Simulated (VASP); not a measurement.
# Gap, carriers and strain in PtF2 (Fm-3m)

The runs below take PtF2 at its given cell and follow the band edges through several levels. The cell is generated by rule, not measured, and may not be a known phase.

Method: PBEsol; plane waves and PAW (Pt, F), in the first sound run; inputs show where later runs differ, in VASP 6.6.1.

Most raw output is cut from this account.

The structure was built from a prototype and need not be the compound's stable phase.

**1. The structure**

The structure is cubic, space group Fm-3m (No. 225). The conventional cell has a = 4.996 Å, b = 4.996 Å, c = 4.996 Å, α = 90.00°, β = 90.00°, γ = 90.00°. Nearest to Pt lie 8 F at 2.16 Å. Nearest to F lie 4 Pt at 2.16 Å. Farther neighbours and most contacts between anions are not listed.

**2. Relaxation of the atoms**

The cell is kept as given; the atoms are relaxed first, so that no residual force shifts the band edges.

File INCAR:

```
SYSTEM = PtF2
PREC = Accurate
ENCUT = 520
EDIFF = 1E-06
NELM = 100
ISMEAR = 0
SIGMA = 0.02
LREAL = .FALSE.
ALGO = Normal
GGA = PS
NBANDS = 18
LORBIT = 11
LWAVE = .FALSE.
LCHARG = .FALSE.
KPAR = 4
IBRION = 2
NSW = 40
ISIF = 2
EDIFFG = -0.005
```

File POSCAR:

```
PtF2
1.0
    0.0000000000      2.4978500000      2.4978500000
    2.4978500000      0.0000000000      2.4978500000
    2.4978500000      2.4978500000      0.0000000000
Pt F
1 2
Direct
    0.0000000000      0.0000000000      0.0000000000
    0.2500000000      0.2500000000      0.2500000000
    0.7500000000      0.7500000000      0.7500000000
```

File KPOINTS:

```
Automatic mesh
0
Gamma
10 10 10
0 0 0
```

PAW data sets: Pt and F (PBE family, release 64).

Launch:

```bash
mpirun -np 4 vasp_std
```

It took 12 s on 4 MPI ranks of Intel Xeon Platinum 8488C (Sapphire Rapids), shared host; peak memory 0.65 GiB; 45 s of CPU time.

The PAW data sets were made with PBE, which is usual practice but a small mismatch for other functionals. The run keeps the 48 symmetry operations of its start, so it cannot find a distortion of lower symmetry.

The forces vanish from the start, and no atom moves.

This step gave:

- SCF cycles: 12
- electrons: 24
- bands: 18
- irreducible k-points: 47
- symmetry operations: 48
- free energy (TOTEN): -10.90 eV
- energy at zero smearing: -10.90 eV
- Fermi energy: 7.619 eV
- pressure: 44.92 GPa
- metallic: yes

**3. Bands on a dense mesh**

A dense even mesh and a path are solved together, since either alone can miss a band edge.

Changes to INCAR since step 2:

```diff
@@ -10,3 +10,3 @@
 GGA = PS
-NBANDS = 18
+NBANDS = 25
 LORBIT = 11
@@ -15,5 +15,2 @@
 KPAR = 4
-IBRION = 2
-NSW = 40
 ISIF = 2
-EDIFFG = -0.005
```

POSCAR is that of step 2.

File KPOINTS:

```
Automatic mesh
0
Gamma
14 14 14
0 0 0
```

File KPOINTS_OPT:

```
Line mode
24
Line-mode
Reciprocal
  0.00000000   0.00000000   0.00000000 GAMMA
  0.50000000   0.00000000   0.50000000 X

  0.50000000   0.00000000   0.50000000 X
  0.50000000   0.25000000   0.75000000 W

  0.50000000   0.25000000   0.75000000 W
  0.37500000   0.37500000   0.75000000 K

  0.37500000   0.37500000   0.75000000 K
  0.00000000   0.00000000   0.00000000 GAMMA

  0.00000000   0.00000000   0.00000000 GAMMA
  0.50000000   0.50000000   0.50000000 L

  0.50000000   0.50000000   0.50000000 L
  0.62500000   0.25000000   0.62500000 U

  0.62500000   0.25000000   0.62500000 U
  0.50000000   0.25000000   0.75000000 W

  0.50000000   0.25000000   0.75000000 W
  0.50000000   0.50000000   0.50000000 L

  0.50000000   0.50000000   0.50000000 L
  0.37500000   0.37500000   0.75000000 K

  0.62500000   0.25000000   0.62500000 U
  0.50000000   0.00000000   0.50000000 X
```

Launch:

```bash
mpirun -np 4 vasp_std
```

Run time: 70 s. Hardware: 4 MPI ranks; peak memory 0.96 GiB.

This step gave:

| Property | Result |
| --- | --- |
| bands | 25 |
| irreducible k-points | 104 |
| free energy (TOTEN) | -10.91 eV |
| Fermi energy | 7.650 eV |
| pressure | 44.87 GPa |

The electronic bands at the labelled points (eV, zero at the Fermi level; # counts the bands kept):

| point | #8 | #9 | #10 | #11 | #12 | #13 |
| --- | --- | --- | --- | --- | --- | --- |
| Γ | -2.74 | -0.04 | 0.94 | 0.94 | 0.94 | 11.00 |
| 0.52 of the way | -2.37 | -0.10 | 0.10 | 0.10 | 2.82 | 8.56 |
| X | -2.08 | -1.85 | -0.35 | -0.35 | 6.46 | 8.06 |
| 0.48 of the way | -2.06 | -1.73 | -0.67 | -0.32 | 6.44 | 8.78 |
| W | -2.03 | -1.30 | -1.30 | -0.29 | 6.42 | 8.98 |
| 0.48 of the way | -2.05 | -1.44 | -1.03 | -0.24 | 6.36 | 8.78 |
| K | -2.04 | -1.44 | -0.91 | -0.18 | 6.31 | 8.66 |
| 0.48 of the way | -2.13 | -0.41 | -0.30 | 0.49 | 3.30 | 8.17 |
| Γ | -2.74 | -0.04 | 0.94 | 0.94 | 0.94 | 11.00 |
| 0.52 of the way | -2.39 | -0.52 | 0.58 | 0.58 | 2.43 | 8.19 |
| L | -2.44 | -1.69 | 0.43 | 0.43 | 5.23 | 5.91 |
| 0.52 of the way | -2.22 | -1.55 | -0.26 | 0.15 | 5.64 | 6.87 |
| U | -2.04 | -1.44 | -0.91 | -0.18 | 6.31 | 8.66 |
| 0.48 of the way | -2.05 | -1.44 | -1.01 | -0.24 | 6.35 | 8.76 |
| W | -2.03 | -1.30 | -1.30 | -0.29 | 6.42 | 8.98 |
| 0.48 of the way | -2.24 | -1.51 | -0.42 | 0.06 | 5.76 | 7.15 |
| L | -2.44 | -1.69 | 0.43 | 0.43 | 5.23 | 5.91 |
| 0.48 of the way | -2.25 | -1.58 | -0.16 | 0.19 | 5.58 | 6.73 |
| K | -2.04 | -1.44 | -0.91 | -0.18 | 6.31 | 8.66 |
| jump to U | -2.04 | -1.44 | -0.91 | -0.18 | 6.31 | 8.66 |
| 0.48 of the way | -2.07 | -1.76 | -0.57 | -0.30 | 6.44 | 8.49 |
| X | -2.08 | -1.85 | -0.35 | -0.35 | 6.46 | 8.06 |

Of the projections kept (Pt, F), the largest for each band there; the rest of the weight can lie on other orbitals:

| point | #8 | #9 | #10 | #11 | #12 | #13 |
| --- | --- | --- | --- | --- | --- | --- |
| Γ | Pt 1.00 | Pt 0.73 | Pt 0.71 | Pt 0.71 | Pt 0.71 | Pt 1.00 |
| X | Pt 1.00 | Pt 0.94 | Pt 0.77 | Pt 0.77 | Pt 0.67 | Pt 0.78 |
| W | Pt 0.86 | Pt 0.89 | Pt 0.89 | Pt 0.76 | Pt 0.69 | Pt 0.57 |
| K | Pt 0.96 | Pt 0.89 | Pt 0.83 | Pt 0.76 | Pt 0.68 | Pt 0.54 |
| Γ | Pt 1.00 | Pt 0.73 | Pt 0.71 | Pt 0.71 | Pt 0.71 | Pt 1.00 |
| L | Pt 0.99 | Pt 0.95 | Pt 0.71 | Pt 0.71 | Pt 0.64 | F 0.61 |

At 44.9 GPa the cell is away from the equilibrium volume of this level: left free, it would expand.

**4. Bands with spin-orbit coupling**

This step: PBEsol, spin-orbit coupling; plane waves and PAW (Pt, F); invented cell (VASP 6.6.1).

Spin-orbit coupling can split and shift the band edges, more so for heavy elements, so the bands are solved again with spinors.

Changes to INCAR since step 3:

```diff
@@ -10,3 +10,9 @@
 GGA = PS
-NBANDS = 25
+LNONCOLLINEAR = .TRUE.
+MAGMOM = 0 0 0 0 0 0 0 0 0
+NBANDS = 36
+GGA_COMPAT = .FALSE.
+LASPH = .TRUE.
+LSORBIT = .TRUE.
+LMAXMIX = 4
 LORBIT = 11
```

POSCAR is that of step 3.

File KPOINTS:

```
Automatic mesh
0
Gamma
10 10 10
0 0 0
```

Changes to KPOINTS_OPT since step 3:

```diff
@@ -1,3 +1,3 @@
 Line mode
-24
+16
 Line-mode
```

Launch:

```bash
mpirun -np 4 vasp_ncl
```

Run time: 2.1 min. Hardware: 4 MPI ranks; peak memory 1.4 GiB; 8.4 min of CPU time.

LASPH is on here and off in the session's scalar semilocal runs, so a comparison with those holds both changes.

Numbers from this step:

| Quantity | Value |
| --- | --- |
| bands | 36 |
| irreducible k-points | 47 |
| free energy (TOTEN) | -11.44 eV |
| energy at zero smearing | -11.44 eV |
| Fermi energy | 7.744 eV |
| pressure | 46.62 GPa |

The spin moment in the PAW sphere vanishes on all atoms.

On-site spin-orbit energy by atom:

| atom | on-site spin-orbit energy (eV) |
| --- | --- |
| Pt1 | -1.00 |
| F2 | 0.00 |
| F3 | 0.00 |

The electronic bands at the labelled points (eV, zero at the Fermi level; # counts the bands kept):

| point | #15 | #16 | #17 | #18 | #19 | #20 | #21 | #22 |
| --- | --- | --- | --- | --- | --- | --- | --- | --- |
| Γ | -0.13 | -0.13 | 0.72 | 0.72 | 0.72 | 0.72 | 1.36 | 1.36 |
| 0.53 of the way | -0.24 | -0.24 | -0.13 | -0.13 | 0.45 | 0.45 | 2.83 | 2.83 |
| X | -1.50 | -1.50 | -0.55 | -0.55 | -0.07 | -0.07 | 6.38 | 6.38 |
| 0.47 of the way | -1.43 | -1.43 | -0.70 | -0.70 | -0.15 | -0.15 | 6.36 | 6.36 |
| W | -1.24 | -1.24 | -1.07 | -1.07 | -0.18 | -0.18 | 6.34 | 6.34 |
| 0.47 of the way | -1.28 | -1.28 | -0.95 | -0.95 | -0.12 | -0.12 | 6.28 | 6.28 |
| K | -1.30 | -1.30 | -0.88 | -0.88 | -0.04 | -0.04 | 6.23 | 6.23 |
| 0.47 of the way | -0.44 | -0.44 | -0.39 | -0.39 | 0.61 | 0.61 | 3.32 | 3.32 |
| Γ | -0.13 | -0.13 | 0.72 | 0.72 | 0.72 | 0.72 | 1.36 | 1.36 |
| 0.53 of the way | -0.53 | -0.53 | 0.26 | 0.26 | 0.89 | 0.89 | 2.44 | 2.44 |
| L | -1.47 | -1.47 | 0.04 | 0.04 | 0.79 | 0.79 | 5.16 | 5.16 |
| 0.53 of the way | -1.35 | -1.35 | -0.46 | -0.46 | 0.35 | 0.35 | 5.58 | 5.58 |
| U | -1.30 | -1.30 | -0.88 | -0.88 | -0.04 | -0.04 | 6.23 | 6.23 |
| 0.47 of the way | -1.29 | -1.29 | -0.94 | -0.94 | -0.11 | -0.11 | 6.27 | 6.27 |
| W | -1.24 | -1.24 | -1.07 | -1.07 | -0.18 | -0.18 | 6.34 | 6.34 |
| 0.47 of the way | -1.32 | -1.32 | -0.59 | -0.59 | 0.23 | 0.23 | 5.71 | 5.71 |
| L | -1.47 | -1.47 | 0.04 | 0.04 | 0.79 | 0.79 | 5.16 | 5.16 |
| 0.47 of the way | -1.38 | -1.38 | -0.35 | -0.35 | 0.43 | 0.43 | 5.48 | 5.48 |
| K | -1.30 | -1.30 | -0.88 | -0.88 | -0.04 | -0.04 | 6.23 | 6.23 |
| jump to U | -1.30 | -1.30 | -0.88 | -0.88 | -0.04 | -0.04 | 6.23 | 6.23 |
| 0.47 of the way | -1.45 | -1.45 | -0.65 | -0.65 | -0.12 | -0.12 | 6.36 | 6.36 |
| X | -1.50 | -1.50 | -0.55 | -0.55 | -0.07 | -0.07 | 6.38 | 6.38 |

Of the projections kept (Pt, F), the largest for each band there; the rest of the weight can lie on other orbitals:

| point | #15 | #16 | #17 | #18 | #19 | #20 | #21 | #22 |
| --- | --- | --- | --- | --- | --- | --- | --- | --- |
| Γ | Pt 0.73 | Pt 0.73 | Pt 0.71 | Pt 0.71 | Pt 0.71 | Pt 0.71 | Pt 0.72 | Pt 0.72 |
| X | Pt 0.97 | Pt 0.97 | Pt 0.77 | Pt 0.77 | Pt 0.79 | Pt 0.79 | Pt 0.67 | Pt 0.67 |
| W | Pt 0.92 | Pt 0.92 | Pt 0.88 | Pt 0.88 | Pt 0.78 | Pt 0.78 | Pt 0.69 | Pt 0.69 |
| K | Pt 0.92 | Pt 0.92 | Pt 0.84 | Pt 0.84 | Pt 0.78 | Pt 0.78 | Pt 0.68 | Pt 0.68 |
| Γ | Pt 0.73 | Pt 0.73 | Pt 0.71 | Pt 0.71 | Pt 0.71 | Pt 0.71 | Pt 0.72 | Pt 0.72 |
| L | Pt 0.96 | Pt 0.96 | Pt 0.72 | Pt 0.72 | Pt 0.72 | Pt 0.72 | Pt 0.63 | Pt 0.63 |

**5. Orbitals for bands with HSE06**

This step: PBE; plane waves and PAW (Pt, F); invented cell (VASP 6.6.1).

The hybrid starts from PBE orbitals, which saves many expensive cycles.

File INCAR:

```
SYSTEM = PtF2
PREC = Accurate
ENCUT = 520
EDIFF = 1E-05
NELM = 100
ISMEAR = 0
SIGMA = 0.02
LREAL = .FALSE.
ALGO = Normal
GGA = PE
NBANDS = 18
LORBIT = 11
LWAVE = .TRUE.
LCHARG = .FALSE.
KPAR = 4
```

POSCAR is that of step 4.

File KPOINTS:

```
Automatic mesh
0
Gamma
6 6 6
0 0 0
```

Launch:

```bash
mpirun -np 4 vasp_std
```

The job ended after 5.6 s (4 MPI ranks; peak memory 0.6 GiB).

The k-mesh is coarse for a metal.

This step gave:

| Item | Value |
| --- | --- |
| SCF cycles | 11 |
| bands | 18 |
| irreducible k-points | 16 |
| free energy (TOTEN) | -9.492 eV |
| energy at zero smearing | -9.491 eV |
| Fermi energy | 7.776 eV |
| pressure | 55.36 GPa |

The run ends at a pressure of 55.36 GPa.

**6. Bands with HSE06**

This step: HSE06; plane waves and PAW (Pt, F); invented cell (VASP 6.6.1).

A quarter of screened exact exchange corrects much of the semilocal gap error; its cost forces a coarser mesh.

File INCAR:

```
SYSTEM = PtF2
PREC = Accurate
ENCUT = 520
EDIFF = 1E-06
NELM = 100
ISMEAR = 0
SIGMA = 0.02
LREAL = .FALSE.
ALGO = Normal
LHFCALC = .TRUE.
AEXX = 0.25
GGA = PE
HFSCREEN = 0.2
LASPH = .TRUE.
NBANDS = 18
PRECFOCK = Fast
LORBIT = 11
LWAVE = .FALSE.
LCHARG = .FALSE.
KPAR = 4
ISIF = 2
```

POSCAR is that of step 5.

KPOINTS is that of step 5.

Changes to KPOINTS_OPT since step 4:

```diff
@@ -1,3 +1,3 @@
 Line mode
-16
+8
 Line-mode
```

The WAVECAR or CHGCAR of an earlier step is read.

Launch:

```bash
mpirun -np 4 vasp_std
```

Elapsed: 31 min, on 4 MPI ranks; peak memory 1.2 GiB; 2.1 h of CPU time.

This step gave:

| Quantity | Value |
| --- | --- |
| SCF cycles | 8 |
| free energy (TOTEN) | -12.84 eV |
| energy at zero smearing | -12.84 eV |
| Fermi energy | 7.148 eV |
| pressure | 48.43 GPa |

Electronic bands along the path, in eV, zero at the Fermi level; # counts the bands kept:

| point | #6 | #7 | #8 | #9 | #10 |
| --- | --- | --- | --- | --- | --- |
| Γ | -3.54 | 1.25 | 1.35 | 1.35 | 1.35 |
| 0.57 of the way | -3.09 | -0.27 | 0.09 | 0.09 | 4.64 |
| X | -2.91 | -2.10 | -0.50 | -0.50 | 8.19 |
| 0.43 of the way | -2.88 | -1.98 | -0.77 | -0.46 | 8.18 |
| W | -2.77 | -1.49 | -1.49 | -0.41 | 8.17 |
| 0.43 of the way | -2.82 | -1.66 | -1.24 | -0.35 | 8.11 |
| K | -2.85 | -1.70 | -1.11 | -0.24 | 8.03 |
| 0.43 of the way | -2.86 | -0.64 | -0.37 | 0.64 | 5.16 |
| Γ | -3.54 | 1.25 | 1.35 | 1.35 | 1.35 |
| 0.57 of the way | -3.15 | -0.70 | 0.79 | 0.79 | 4.13 |
| L | -3.19 | -1.96 | 0.55 | 0.55 | 6.85 |
| 0.57 of the way | -2.96 | -1.79 | -0.43 | 0.15 | 7.38 |
| U | -2.85 | -1.70 | -1.11 | -0.24 | 8.03 |
| 0.43 of the way | -2.83 | -1.68 | -1.18 | -0.31 | 8.08 |
| W | -2.77 | -1.49 | -1.49 | -0.41 | 8.17 |
| 0.43 of the way | -2.97 | -1.73 | -0.65 | 0.01 | 7.54 |
| L | -3.19 | -1.96 | 0.55 | 0.55 | 6.85 |
| 0.43 of the way | -3.04 | -1.87 | -0.05 | 0.30 | 7.16 |
| K | -2.85 | -1.70 | -1.11 | -0.24 | 8.03 |
| jump to U | -2.85 | -1.70 | -1.11 | -0.24 | 8.03 |
| 0.43 of the way | -2.88 | -1.98 | -0.77 | -0.41 | 8.17 |
| X | -2.91 | -2.10 | -0.50 | -0.50 | 8.19 |

Of the projections kept (Pt, F), the largest for each band there; the rest of the weight can lie on other orbitals:

| point | #6 | #7 | #8 | #9 | #10 |
| --- | --- | --- | --- | --- | --- |
| Γ | Pt 1.00 | Pt 0.76 | Pt 0.73 | Pt 0.73 | Pt 0.73 |
| X | Pt 1.00 | Pt 0.95 | Pt 0.79 | Pt 0.79 | Pt 0.72 |
| W | Pt 0.87 | Pt 0.90 | Pt 0.90 | Pt 0.78 | Pt 0.73 |
| K | Pt 0.96 | Pt 0.91 | Pt 0.84 | Pt 0.77 | Pt 0.73 |
| Γ | Pt 1.00 | Pt 0.76 | Pt 0.73 | Pt 0.73 | Pt 0.73 |
| L | Pt 0.99 | Pt 0.96 | Pt 0.73 | Pt 0.73 | Pt 0.69 |

Of the bands kept, 3 cross the Fermi level on this path.

**7. What came out**

| Property | Result |
| --- | --- |
| gap, PBEsol | none |
| gap with spin-orbit coupling | none |
| gap, HSE06 without spin-orbit coupling | none |

In words: At this level the bands overlap or touch. Masses were not obtained, since there is no gap at this level. The strain response was not obtained, since there is no gap at this level.

[Lines on the potential files, build, host, timing and source positions are cut from VASP's logs without a mark.]

[Logs are printed without paths, hosts, clocks, repeated set-up lines and the standing remarks that a program may print on its own settings, such as how far it seeks lower states.]

[Hosts, paths, dates, database ids (printed as entryN), source tags and the programs' standing remarks are cut or masked in the printed files.]

[In band tables of VASP the shares of atoms and orbitals are scaled to a sum of 1 inside the atoms' spheres.]

[Gaps and slopes under strain along one axis are those of the sampled path and mesh points; where strain splits equal valleys, another of them can be the edge.]
